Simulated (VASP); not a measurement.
VASP runs on K$_{2}$Se (space group P-3m1) share one base input (PBE GGA, plane waves, VASP's PBE PAW potentials (set 64)) and change the settings named in each case.

File POSCAR:
```
K2Se
7.2043660
  0.6198829987   0.0000000000   0.0000000000
 -0.3099414994   0.5368344695   0.0000000000
  0.0000000000   0.0000000000   1.0000000000
Se K
1 2
Cart
  0.0000000000   0.0000000000   0.0000000000
 -0.0000003099   0.3578898253   0.2520000000
  0.3099418093   0.1789446442   0.7480000000
```

**KPOINTS**
```
K-points
0
gamma
 5 5 3
0 0 0
```

INCAR:
```
GGA = PE   # PBE
PREC = Accurate
EDIFF = 1E-6   # SCF stop (eV)
LCHARG = .FALSE.
ISMEAR = 0
LMAXMIX = 4
SYSTEM = K2Se
ISIF = 2
LASPH = .TRUE.
ALGO = Normal   # blocked Davidson
LWAVE = .FALSE.
ENCUT = 300   # plane-wave cut-off (eV)
NELM = 100   # most electronic steps
SIGMA = 0.05   # width (eV)
LREAL = .FALSE.   # projection in real space or not
```

POTCAR, in this order: Se K_sv (PBE.64 set). Program: vasp_std.

```
change                                                                                                                          E(σ→0) (eV/atom)  pressure (GPa)  −TS (eV)
------------------------------------------------------------------------------------------------------------------------------  ----------------  --------------  --------
base run                                                                                                                                 -2.6135            1.02   -0.0014
GGA removed, POTCAR Se K_sv (LDA.64 set)                                                                                                 -2.9376           -0.67   -0.0014
GGA_COMPAT = .FALSE., LNONCOLLINEAR = .TRUE., LSORBIT = .TRUE., MAGMOM = 0.0 0.0 0.0 0.0 0.0 0.0 0.0 0.0 0.0, program vasp_ncl           -2.6248             [?]   -0.0010
KPOINTS 7×7×4 Γ-centred mesh                                                                                                             -2.6134            1.02   -0.0007
```

Q: Complete the blank.

A: 
- GGA_COMPAT = .FALSE., LNONCOLLINEAR = .TRUE., LSORBIT = .TRUE., MAGMOM = 0.0 0.0 0.0 0.0 0.0 0.0 0.0 0.0 0.0, program vasp_ncl, pressure (GPa): 1.04

Energies of different potentials or functionals have different zeros.  At 300 eV the pressure can carry a Pulay error. −TS comes from the smearing and isn't converged on the 5×5×3 mesh: the denser mesh moves it by more than spin–orbit coupling does.

Left out are runs that ran out of time, are held back, or changed the cell or the kind of run, fixed moments of cells without a moment, rows past the twelfth, gaps on odd meshes, pressures of charged cells and columns that move by less than the noise.

The structure was generated: K2Se was put into an ordered model structure, which need not be its known phase. The cell was not relaxed at this level.
